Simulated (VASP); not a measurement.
Wanted: the native input for a VASP 6.6.1 run.

- Task: single point
- Functional: PBE
- Dispersion: D3(BJ)
- Potentials or basis: VASP PAW PBE potentials, release 64 (S, O)
- Cutoff: 520 eV
- k mesh: 1 × 1 × 1
- Occupations: fermi-dirac, width 0.02 eV
- Spin: no spin polarisation
- Dipole correction: no
- Further INCAR settings: LREAL = Auto; ALGO = Fast; EDIFF = 1e-07; NBANDS = 69

The structure of SO2 lies in POSCAR:

```
SO2
1.0
    7.0820280000      0.0000000000      0.0000000000
    0.0000000000      7.0820280000      0.0000000000
    0.0000000000      0.0000000000      7.0820280000
S O
6 12
Direct
    0.6377551741      0.2373472683      0.5278149140
    0.4464540383      0.3663357445      1.0098237398
    0.1788470760      1.0186488955      0.4630312108
    0.0613101219      0.1176781566      0.9665734165
   -0.0488984229      0.6084556571      0.2170423500
    0.6457048744      0.8159244781      0.7824877281
    0.7485991301      0.1159272457      0.4099673144
    0.7217706567      0.4260079175      0.5407914230
    0.6253575953      0.4688346332      1.0374147066
    0.3772506971      0.3592332592      0.8149925417
    0.1969633557      1.2030734699      0.3776037033
    0.3698799270      0.9545147237      0.4993767322
    0.0303585357      0.1295250457      0.7672237387
    0.1946476348     -0.0242868286      1.0208234139
   -0.1202621622      0.7943346171      0.2509450683
    0.1641902574      0.5916808010      0.2415974633
    0.5644287201      0.9676465555      0.9060399083
    0.8503355254      0.7965656165      0.7752864010
```

The cell was built by a generator and needn't be a form met in nature.

The input as run:

INCAR

```
ALGO     = Fast           # electronic algorithm
EDIFF    = 1E-7           # SCF threshold, eV
ENCUT    = 520            # plane-wave cutoff, eV
GGA      = PE             # functional
ISIF     = 2              # what is computed and relaxed
ISMEAR   = -1             # smearing method
IVDW     = 12             # dispersion correction
LASPH    = True           # aspherical terms in the spheres
LCHARG   = False          # write CHGCAR
LREAL    = Auto         
LWAVE    = False          # write WAVECAR
NBANDS   = 69             # bands
NELM     = 60             # most SCF steps
PREC     = Accurate       # precision mode
SIGMA    = 0.02           # smearing width, eV
```

KPOINTS

```
k-points
0
Gamma
  1 1 1
```

Potentials or basis: VASP PAW PBE potentials, release 64 (S, O).

The run is started by

```console
$ cat potpaw_PBE.64/S/POTCAR potpaw_PBE.64/O/POTCAR > POTCAR
$ mpirun -np 1 vasp_gam > vasp.out
```

It gave:

```
Pressure                   : 0.7 GPa
Largest force              : 3.883 eV/Å
Band gap on the k mesh     : 2.51 eV, direct
Dispersion energy per atom : -0.097 eV
```

It took 34 s on 1 thread of Intel(R) Xeon(R) 6975P-C (Granite Rapids) (shared host), peak memory 0.36 GiB.
